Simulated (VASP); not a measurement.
# SnC2 (I4/mmm) in VASP: a series of runs

The runs below take SnC2 through relaxation of cell and atoms, single point, with LDA.

All numbers are computed with VASP 6.6.1; they aren't measurements. Logs are shortened: lines on timing, memory, paths and dates and some standing lists are left out, and cuts for length are marked.

## (1) The structure

The structure is tetragonal, space group I4/mmm (No. 139). Conventional cell: a = 3.519 Å, b = 3.519 Å, c = 5.826 Å, α = 90.00°, β = 90.00°, γ = 90.00°. Around Sn (site symmetry 4/mmm) lie 10 C at 2.34 to 2.55 Å. C (site symmetry 4mm) has 1 C at 1.14 Å as nearest neighbours.

The cell comes from a database or a generator and needn't be the stable form of this composition.

## (2) Relaxation of cell and atoms, LDA

File INCAR:

```
PREC     = Accurate       # precision mode
ENCUT    = 600            # plane-wave cutoff, eV
EDIFF    = 1E-6           # SCF threshold, eV
ISMEAR   = 0              # smearing method
SIGMA    = 0.1            # smearing width, eV
LREAL    = F              # projectors in reciprocal space
LASPH    = T              # aspherical terms in the spheres
NELM     = 100            # most SCF steps
ALGO     = Normal         # electronic algorithm
ISIF     = 3              # what is computed and relaxed
LWAVE    = F              # write WAVECAR
LCHARG   = F              # write CHGCAR
IBRION   = 2              # ionic algorithm
NSW      = 100            # ionic steps
EDIFFG   = -0.05          # ionic threshold
```

File KPOINTS:

```
regular mesh
0
Gamma
  8 8 8
```

File POSCAR:

```
SnC2
1.0
   -1.7597399453      1.7597399453      2.9131402279
    1.7597399453     -1.7597399453      2.9131402279
    1.7597399453      1.7597399453     -2.9131402279
Sn C
1 2
Direct
    0.0000000000      0.0000000000      0.0000000000
    0.5978927200      0.5978927200      0.0000000000
    0.4021072800      0.4021072800      0.0000000000
```

Potentials or basis: VASP PAW LDA potentials, release 64 (Sn_d, C).

Launch:

```bash
cat potpaw_LDA.64/Sn_d/POTCAR potpaw_LDA.64/C/POTCAR > POTCAR
mpirun -np 1 vasp_std > vasp.out
```

OUTCAR:

```text
PREC = Accurate
   ENCUT = 600
   EDIFF = 1E-6
   ISMEAR = 0
   LREAL = F
   LASPH = T
   NELM = 100
   ISIF = 3
   IBRION = 2
   NSW = 100
   EDIFFG = -0.05

 ion  position               nearest neighbor table
   1  0.000  0.000  0.000-   2 2.34   3 2.34   2 2.55   3 2.55   2 2.55   2 2.55   2 2.55   3 2.55
                             3 2.55   3 2.55
   2  0.598  0.598  0.000-   3 1.14   1 2.34   1 2.55   1 2.55   1 2.55   1 2.55
   3  0.402  0.402  0.000-   2 1.14   1 2.34   1 2.55   1 2.55   1 2.55   1 2.55

  LATTYP: Found a body centered tetragonal cell.
 ALAT       =     3.5194798906
 C/A-ratio  =     1.6554379161

  Lattice vectors:

 A1 = (  -1.7597399453,   1.7597399453,   2.9131402279)
 A2 = (   1.7597399453,  -1.7597399453,   2.9131402279)
 A3 = (   1.7597399453,   1.7597399453,  -2.9131402279)

Analysis of symmetry for initial positions (statically):
=====================================================================
 Subroutine PRICEL returns:
 Original cell was already a primitive cell.

 Routine SETGRP: Setting up the symmetry group for a
 body centered tetragonal supercell.

 Subroutine GETGRP returns: Found 16 space group operations
 (whereof 16 operations were pure point group operations)
 out of a pool of 16 trial point group operations.

The static configuration has the point symmetry D_4h.

Analysis of symmetry for dynamics (positions and initial velocities):
=====================================================================
 Subroutine PRICEL returns:
 Original cell was already a primitive cell.

 Routine SETGRP: Setting up the symmetry group for a
 body centered tetragonal supercell.

 Subroutine GETGRP returns: Found 16 space group operations
 (whereof 16 operations were pure point group operations)
 out of a pool of 16 trial point group operations.

The dynamic configuration has the point symmetry D_4h.

 Subroutine INISYM returns: Found 16 space group operations
 (whereof 16 operations are pure point group operations),
 and found     1 'primitive' translations

----------------------------------------------------------------------------------------

                                     Primitive cell

  volume of cell :      36.0843

  direct lattice vectors                    reciprocal lattice vectors
    -1.759739945  1.759739945  2.913140228     0.000000000  0.284132892  0.171636091
     1.759739945 -1.759739945  2.913140228     0.284132892  0.000000000  0.171636091
     1.759739945  1.759739945 -2.913140228     0.284132892  0.284132892  0.000000000

  length of vectors
     3.831416884  3.831416884  3.831416884     0.331949466  0.331949466  0.401824590

  position of ions in fractional coordinates (direct lattice)
     0.000000000  0.000000000  0.000000000
     0.597892720  0.597892720  0.000000000
     0.402107280  0.402107280  0.000000000

  ion indices of the primitive-cell ions
   primitive index   ion index
                 1           1
                 2           2
                 3           3

----------------------------------------------------------------------------------------

 KPOINTS: regular mesh

Automatic generation of k-mesh.
 Grid dimensions read from file:
 generate k-points for:    8    8    8

 Generating k-lattice:

  Cartesian coordinates                     Fractional coordinates (reciprocal lattice)
     0.000000000  0.035516612  0.021454511     0.125000000  0.000000000  0.000000000
     0.035516612  0.000000000  0.021454511     0.000000000  0.125000000  0.000000000
     0.035516612  0.035516612  0.000000000     0.000000000  0.000000000  0.125000000

  Length of vectors
     0.041493683  0.041493683  0.050228074

  Shift w.r.t. Gamma in fractional coordinates (k-lattice)
     0.000000000  0.000000000  0.000000000

 Subroutine IBZKPT returns following result:
 ===========================================

 Found     59 irreducible k-points:

 Following reciprocal coordinates:
            Coordinates               Weight
  0.000000  0.000000  0.000000      1.000000
  0.125000  0.000000 -0.000000      8.000000
  0.250000  0.000000 -0.000000      8.000000
  0.375000  0.000000 -0.000000      8.000000
  0.500000  0.000000 -0.000000      4.000000
  0.125000  0.125000 -0.000000      8.000000
[... 16 lines left out ...]
  0.250000  0.125000  0.125000     16.000000
  0.375000  0.125000  0.125000      8.000000
 [... further k-points ...]
   k-points           NKPTS =     59   k-points in BZ     NKDIM =     59   number of bands    NBANDS=     15
   number of dos      NEDOS =    301   number of ions     NIONS =      3
   total plane-waves  NPLWV =  32768
   dimension x,y,z NGX =    32 NGY =   32 NGZ =   32
   dimension x,y,z NGXF=    64 NGYF=   64 NGZF=   64
   ions per type =               1   2
   NGX,Y,Z   is equivalent  to a cutoff of  13.88, 13.88, 13.88 a.u.
   NGXF,Y,Z  is equivalent  to a cutoff of  27.77, 27.77, 27.77 a.u.
 SYSTEM =  unknown system
   PREC   = accura    normal or accurate (medium, high low for compatibility)
   ISTART =      0    job   : 0-new  1-cont  2-samecut
   ICHARG =      2    charge: 1-file 2-atom 10-const
   ISPIN  =      1    spin polarized calculation?
   LNONCOLLINEAR =      F non collinear calculations
   LSORBIT =      F    spin-orbit coupling
   LASPH  =      T    aspherical Exc in radial PAW
   ENCUT  =  600.0 eV  44.10 Ry    6.64 a.u.   7.65  7.65  7.65*2*pi/ulx,y,z
   NELM   =    100;   NELMIN=  2; NELMDL= -5     # of ELM steps
   EDIFF  = 0.1E-05   stopping-criterion for ELM
   LREAL  =      F    real-space projection
   EDIFFG = -.5E-01   stopping-criterion for IOM
   NSW    =    100    number of steps for IOM
   IBRION =      2    ionic relax: 0-MD 1-quasi-New 2-CG
   NFREE  =      1    steps in history (QN), initial steepest desc. (CG)
   ISIF   =      3    stress and relaxation
   ISYM   =      2    0-nonsym 1-usesym 2-fastsym
   POTIM  = 0.5000    time-step for ionic-motion
   TEBEG  =    0.0;   TEEND  =   0.0 temperature during run
   PSTRESS=    0.0 pullay stress
   NELECT =      22.0000    total number of electrons
   NUPDOWN=      -1.0000    fix difference up-down
   EMIN   =  10.00;   EMAX   =-10.00  energy-range for DOS
   EFERMI =   0.00;   METHOD = LEGACY
   ISMEAR =     0;   SIGMA  =   0.10  broadening in eV -4-tet -1-fermi 0-gaus
   EFERMI_NEDOS =   21; number of points for ismear=-14 and -15
   IALGO  =     38    algorithm
   IMIX   =      4    mixing-type and parameters
     AMIX     =   0.40;   BMIX     =  1.00
     AMIX_MAG =   1.60;   BMIX_MAG =  1.00
  volume/ion in A,a.u.               =      12.03        81.17
  Fermi-wavevector in a.u.,A,eV,Ry     =   1.388171  2.623263 26.218678  1.927018
  Thomas-Fermi vector in A             =   2.512322
   LORBIT       =      0    0 simple, 1 ext, 2 COOP (PROOUT), +10 PAW based schemes
   GGA     = CA    functional components
   LHFCALC =     F    Hartree Fock is set to
   AEXX    =    0.0000 exact exchange contribution
   IVDW    =     0    specifies the selected vdW correction
   LEPSILON=     F    determine dielectric tensor
   LRPA    =     F    only Hartree local field effects (RPA)
 conjugate gradient relaxation of ions
 non-spin polarized calculation
 Gauss-broadening in eV      SIGMA  =   0.10
  energy-cutoff  :      600.00
  volume of cell :       36.08
 maximum number of plane-waves:      1223
   NGX = 15   NGY = 15   NGZ = 15

--------------------------------------- Ionic step        1  -------------------------------------------

 number of electron      22.0000002 magnetization

 Free energy of the ion-electron system (eV)
  ---------------------------------------------------
  ext. energy  EPLUGINS =         0.00000000
  ---------------------------------------------------
  free energy    TOTEN  =       -18.39852512 eV

  energy without entropy =      -18.39549130  energy(sigma->0) =      -18.39700821

------------------------ aborting loop because EDIFF is reached ----------------------------------------

  FORCE on cell =-STRESS in cart. coord.  units (eV):
  Direction    XX          YY          ZZ          XY          YZ          ZX
  --------------------------------------------------------------------------------------
  -------------------------------------------------------------------------------------
  Total        6.3955809      6.3955809     22.4759241      0.0000000      0.0000000      0.0000000
  in kB      283.9698373    283.9698373    997.9522770      0.0000000      0.0000000      0.0000000
  external PRESSURE =     521.9639839 kB  Pullay stress =       0.0000000 kB
[... 974 lines left out ...]
  FREE ENERGIE OF THE ION-ELECTRON SYSTEM (eV)
  ---------------------------------------------------
  free  energy   TOTEN  =       -14.2818665157 eV

  energy  without entropy=      -14.2749815118  energy(sigma->0) =      -14.27842401

[... ionic steps 4 to 29 ...]

--------------------------------------- Ionic step       30  -------------------------------------------

 number of electron      21.9999995 magnetization

------------------------ aborting loop because EDIFF is reached ----------------------------------------

  FORCE on cell =-STRESS in cart. coord.  units (eV):
  Direction    XX          YY          ZZ          XY          YZ          ZX
  --------------------------------------------------------------------------------------
  -------------------------------------------------------------------------------------
  Total        0.1018024      0.1018024      0.0382467      0.0000000      0.0000000      0.0000000
  in kB        3.2625106      3.2625106      1.2257098      0.0000000      0.0000000      0.0000000
  external PRESSURE =       2.5835770 kB  Pullay stress =       0.0000000 kB
[... 59 lines left out ...]
  energy  without entropy=      -20.1571570718  energy(sigma->0) =      -20.15722777

--------------------------------------- Ionic step       32  -------------------------------------------

 number of electron      21.9999994 magnetization

 Free energy of the ion-electron system (eV)
  ---------------------------------------------------
  ext. energy  EPLUGINS =         0.00000000
  ---------------------------------------------------
  free energy    TOTEN  =       -20.15739211 eV

  energy without entropy =      -20.15729994  energy(sigma->0) =      -20.15734602

 E-fermi :   5.8166     XC(G=0): -10.2434

 val. band max:        5.6681748319   @ k =  -0.1250   0.1250   0.1250
 cond. band min:       5.9440099315   @ k =   0.5000   0.5000  -0.0000
 fundamental gap:      0.2758350996
 Fermi energy:         5.8166114402

 k-point     1 :       0.0000    0.0000    0.0000
  band No.  band energies     occupation
      1     -16.0645      2.00000
      2     -16.0350      2.00000
      3     -15.9879      2.00000
      4     -15.9879      2.00000
      5     -15.9749      2.00000
      6      -9.7774      2.00000
      7      -2.2007      2.00000
      8       0.8321      2.00000
      9       1.8260      2.00000
     10       1.8260      2.00000
     11       5.2861      2.00000
     12       7.8907      0.00000
[... 447 lines left out ...]
  FREE ENERGIE OF THE ION-ELECTRON SYSTEM (eV)
  ---------------------------------------------------
  free  energy   TOTEN  =       -20.1573921100 eV

  energy  without entropy=      -20.1572999399  energy(sigma->0) =      -20.15734602

 reached required accuracy - stopping structural energy minimisation
```

Run time: 3.6 min. Hardware: 1 thread of Intel Xeon 6975P-C (Granite Rapids), shared host; peak memory 0.19 GiB.

What came out:

```yaml
Free_energy: -20.1574 eV
Relaxed_volume: 16.77 Å³/atom
Relaxed_cell: a = 4.270 Å, b = 4.270 Å, c = 4.270 Å, α = 124.99°, β = 124.99°, γ = 81.55°
Space_group_after_relaxing_to_0.05_Å: I4/mmm (No. 139)
Energy_gained_by_relaxing: 586.3 meV/atom
Ionic_steps: 32
Pressure_after_relaxing: 0.0 GPa
Largest_force_after_relaxing: 0.010 eV/Å
Band_gap_on_the_k_mesh: 0.28 eV, indirect (least direct gap 1.16 eV)
```

Forces in eV/Å, atoms in the order of the input:
```
Sn   0.000  0.000  0.000
C    0.000  0.000  0.010
C    0.000  0.000 -0.010
```

Step by step:
| step | energy change (eV) | largest force (eV/Å) | pressure (GPa) | volume (Å³) |
| --- | --- | --- | --- | --- |
| 1 | 0.0000 | 13.2979 | 52.20 | 36.08 |
| 2 | 4.4228 | 1.0424 | -20.02 | 59.75 |
| 3 | 4.1167 | 0.9608 | -20.14 | 56.54 |
| 4 | 3.8730 | 0.8081 | -19.90 | 53.97 |
| 5 | 2.4792 | 2.5268 | -16.64 | 44.53 |
| 6 | 0.9977 | 5.1983 | -10.46 | 40.19 |
| 7 | 0.0983 | 6.1518 | -1.72 | 38.11 |
| 8 | -0.2950 | 5.4322 | 5.49 | 37.09 |
| 9 | -0.4449 | 4.7344 | 10.41 | 36.58 |
| 10 | -0.5019 | 4.2597 | 13.28 | 36.33 |
| 11 | -0.5251 | 3.9903 | 14.80 | 36.21 |
| 12 | -0.5352 | 3.8457 | 15.61 | 36.15 |
| 13 | -0.5399 | 3.7700 | 15.99 | 36.12 |
| 14 | -0.5421 | 3.7312 | 16.18 | 36.10 |
| 15 | -0.5432 | 3.7117 | 16.28 | 36.09 |
| 16 | -0.5438 | 3.7024 | 16.35 | 36.09 |
| 17 | -0.5440 | 3.6975 | 16.34 | 36.09 |
| 18 | -0.5442 | 3.6949 | 16.36 | 36.09 |
| 19 | -0.5442 | 3.6927 | 16.37 | 36.08 |
| 20 | -0.4450 | 15.7513 | 37.60 | 41.46 |
| 21 | -1.1093 | 3.0170 | 24.31 | 39.00 |
| 22 | -1.5301 | 2.3916 | 13.37 | 43.47 |
| 23 | -1.7046 | 2.3717 | 3.39 | 49.47 |
| 24 | -1.6961 | 2.2317 | -1.87 | 49.07 |
| 25 | -1.7374 | 0.0551 | 0.85 | 49.28 |
| 26 | -1.7448 | 0.0507 | 0.77 | 49.41 |
| 27 | -1.7573 | 0.0518 | 0.64 | 49.76 |
| 28 | -1.7582 | 0.0507 | 0.61 | 49.88 |
| 29 | -1.7583 | 0.2578 | -0.05 | 50.08 |
| 30 | -1.7584 | 0.1212 | 0.26 | 49.99 |
| 31 | -1.7588 | 0.0544 | 0.14 | 50.15 |
| 32 | -1.7589 | 0.0099 | 0.01 | 50.31 |

Final structure:
```yaml
crystal:
  lattice:
    - [-1.97212, 1.97212, 3.23391]
    - [1.97212, -1.97212, 3.23391]
    - [1.97212, 1.97212, -3.23391]
  atoms:
    - { symbol: Sn, position: [0.00000, 0.00000, 0.00000] }
    - { symbol: C, position: [0.59760, 0.59760, 0.00000] }
    - { symbol: C, position: [0.40240, 0.40240, 0.00000] }
```

Levels at points of the mesh, in eV from the valence-band top:
| k point | band 7 | band 8 | band 9 | band 10 | band 11 | band 12 | band 13 | band 14 | band 15 |
| --- | --- | --- | --- | --- | --- | --- | --- | --- | --- |
| (0.00, 0.00, 0.00) | -7.87 | -4.84 | -3.84 | -3.84 | -0.38 | 2.22 | 2.22 | 2.62 | 4.49 |
| (0.50, 0.00, 0.00) | -8.95 | -4.68 | -4.64 | -3.66 | -0.89 | 0.55 | 1.61 | 2.12 | 4.56 |
| (0.50, 0.50, 0.00) | -6.89 | -6.47 | -6.12 | -5.05 | -1.22 | 0.28 | 3.90 | 4.08 | 4.45 |
| (0.50, 0.50, 0.50) | -8.00 | -6.32 | -4.81 | -4.81 | -1.89 | 3.93 | 4.69 | 4.69 | 4.92 |

Caveat: the standard files for N, O and F lose accuracy on very short bonds; the volume moved by over 15 % at a fixed basis, so the end points are rough; spin-orbit coupling is left out, which moves the levels of the heavy elements; the relaxation stopped at a loose force limit of 0.05 eV/Å, so its end isn't a converged minimum.

(Part 1 of 2 ends here.)
